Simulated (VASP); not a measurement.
Output of a VASP run:

**OSZICAR**
```
...
   1 F= 0.62722011E+01 E0= 0.62722490E+01  d E =0.627220E+01
       N       E                     dE             d eps       ncg     rms          rms(c)
DAV:   1    -0.474970347426E+02   -0.39821E+02   -0.60171E+02  2684   0.343E+02    0.429E+01
DAV:   2    -0.604574526994E+01    0.41451E+02   -0.93938E+01  2250   0.340E+02    0.138E+01
DAV:   3    -0.144278291493E+01    0.46030E+01   -0.10983E+01  3046   0.650E+01    0.518E+00
DAV:   4    -0.793867649442E+00    0.64892E+00   -0.18047E+00  3136   0.166E+01    0.927E-01
DAV:   5    -0.791701928109E+00    0.21657E-02   -0.11503E-01  2498   0.534E+00    0.469E-01
DAV:   6    -0.790247362736E+00    0.14546E-02   -0.65423E-03  2646   0.108E+00    0.880E-02
DAV:   7    -0.790103591594E+00    0.14377E-03   -0.88843E-04  2356   0.384E-01    0.303E-02
DAV:   8    -0.790108814870E+00   -0.52233E-05   -0.48631E-05  2664   0.663E-02    0.552E-03
DAV:   9    -0.790108424558E+00    0.39031E-06   -0.12207E-06  1376   0.210E-02
   2 F= 0.89690800E+01 E0= 0.89691662E+01  d E =0.269688E+01
       N       E                     dE             d eps       ncg     rms          rms(c)
DAV:   1    -0.296992298057E+02   -0.28909E+02   -0.67594E+02  2120   0.735E+02    0.251E+01
DAV:   2    -0.128141401704E+02    0.16885E+02   -0.35231E+01  2626   0.106E+02    0.121E+01
DAV:   3    -0.718550357438E+01    0.56286E+01   -0.18496E+01  2698   0.747E+01    0.246E+00
DAV:   4    -0.701736809721E+01    0.16814E+00   -0.16007E+00  2930   0.182E+01    0.586E-01
DAV:   5    -0.694362622151E+01    0.73742E-01   -0.67136E-02  2560   0.310E+00    0.605E-01
DAV:   6    -0.693256531361E+01    0.11061E-01   -0.81851E-03  2846   0.123E+00    0.335E-01
DAV:   7    -0.693093800880E+01    0.16273E-02   -0.49175E-03  2618   0.107E+00    0.855E-02
DAV:   8    -0.693092830134E+01    0.97075E-05   -0.17379E-04  2690   0.160E-01    0.366E-02
DAV:   9    -0.693092412897E+01    0.41724E-05   -0.26023E-05  2604   0.887E-02    0.720E-03
DAV:  10    -0.693092415000E+01   -0.21031E-07   -0.20728E-06  1648   0.148E-02
   3 F= 0.60911160E+01 E0= 0.60911108E+01  d E =-.181085E+00
       N       E                     dE             d eps       ncg     rms          rms(c)
DAV:   1    -0.686177965148E+01    0.69144E-01   -0.27602E-01  2256   0.104E+01    0.637E-01
DAV:   2    -0.685078211088E+01    0.10998E-01   -0.18947E-02  2592   0.286E+00    0.276E-01
DAV:   3    -0.684826564222E+01    0.25165E-02   -0.67413E-03  2632   0.162E+00    0.493E-02
DAV:   4    -0.684812638532E+01    0.13926E-03   -0.44565E-04  2470   0.288E-01    0.110E-02
DAV:   5    -0.684812237711E+01    0.40082E-05   -0.16124E-05  2666   0.637E-02    0.469E-03
DAV:   6    -0.684811971867E+01    0.26584E-05   -0.18815E-06  1240   0.164E-02    0.207E-03
DAV:   7    -0.684811958894E+01    0.12973E-06   -0.86759E-07  1008   0.153E-02
   4 F= 0.60888509E+01 E0= 0.60888692E+01  d E =-.183350E+00
       N       E                     dE             d eps       ncg     rms          rms(c)
DAV:   1    -0.682025214003E+01    0.27868E-01   -0.33962E-02  2256   0.368E+00    0.223E-01
DAV:   2    -0.681890766900E+01    0.13445E-02   -0.23085E-03  2592   0.997E-01    0.967E-02
DAV:   3    -0.681859890009E+01    0.30877E-03   -0.83373E-04  2632   0.569E-01    0.171E-02
DAV:   4    -0.681858203311E+01    0.16867E-04   -0.56015E-05  2510   0.103E-01    0.406E-03
DAV:   5    -0.681858146781E+01    0.56531E-06   -0.14868E-06  1172   0.233E-02
   5 F= 0.60886977E+01 E0= 0.60887247E+01  d E =-.183503E+00
```

OUTCAR:
```
------------------------ aborting loop because EDIFF is reached ----------------------------------------
  FORCE on cell =-STRESS in cart. coord.  units (eV):
  Direction    XX          YY          ZZ          XY          YZ          ZX
  --------------------------------------------------------------------------------------
  Total       12.9325627     12.9325627     12.9325627      0.0000000      0.0000000      0.0000000
  in kB      450.8814847    450.8814847    450.8814847      0.0000000      0.0000000      0.0000000
  external PRESSURE =       0.8814847 kB  Pullay stress =     450.0000000 kB
  volume of cell :       45.96
      direct lattice vectors                 reciprocal lattice vectors
    -0.000000000  2.842939336  2.842939336    -0.175874312  0.175874312  0.175874312
     2.842939336  0.000000000  2.842939336     0.175874312 -0.175874312  0.175874312
     2.842939336  2.842939336  0.000000000     0.175874312  0.175874312 -0.175874312
 POSITION                                       TOTAL-FORCE (eV/Angst)
 -----------------------------------------------------------------------------------
      0.00000      0.00000      0.00000         0.000000     -0.000000      0.000000
      1.42147      1.42147      1.42147        -0.000000      0.000000     -0.000000
 -----------------------------------------------------------------------------------
    total drift:                                0.000000      0.000000      0.000000
  FREE ENERGIE OF THE ION-ELECTRON SYSTEM (eV)
  ---------------------------------------------------
  free  energy   TOTEN  =        -6.8185814678 eV

  energy  without entropy=       -6.8185004534  energy(sigma->0) =       -6.81855446
  enthalpy is  TOTEN    =         6.0886977431 eV   P V=       12.9072792109

 reached required accuracy - stopping structural energy minimisation
```
(Selected blocks of OUTCAR.)

**POSCAR**
```
Sn
1
   -0.0000000000     2.9174176361     2.9174176361
    2.9174176361    -0.0000000000     2.9174176361
    2.9174176361     2.9174176361     0.0000000000
Sn
2
Direct
  0.0000000000   0.0000000000   0.0000000000
  0.2500000000   0.2500000000   0.2500000000
```

Write an INCAR and KPOINTS that could have produced this output.

This is not unique; one that fits is the input of the run itself, LDA (Ceperley-Alder, Perdew-Zunger), plane waves, VASP's LDA PAW potentials (set 64).

### KPOINTS
```
K-points
0
G
11 11 11
0 0 0
```

### INCAR
```
EDIFF = 1E-6   # SCF stop (eV)
PREC = Accurate
PSTRESS = 450   # kbar
LCHARG = F
ALGO = Normal   # blocked Davidson
EDIFFG = -0.02   # ionic stop
SYSTEM = Sn
LREAL = F   # projection in real space or not
LWAVE = F
SIGMA = 0.1
NSW = 40
LMAXMIX = 4   # l cut-off of mixed one-centre charges
IBRION = 2   # conjugate gradients
NELM = 100   # most electronic steps
LASPH = T
ISIF = 3   # ions, shape and volume
ISMEAR = 1   # Methfessel-Paxton
ENCUT = 500
```

POTCAR, in this order: Sn_d (LDA.64 set). Program: vasp_std.

Energy and stress use the plane-wave basis of the starting cell.

The crystal is Sn in the diamond structure, grey tin, stable below 13 °C at ambient pressure. This run relaxes it under an external pressure of 45 GPa, where the structure is hypothetical: real tin takes denser, metallic structures under such pressure. Symmetry was kept, so distortions that lower it aren't found.
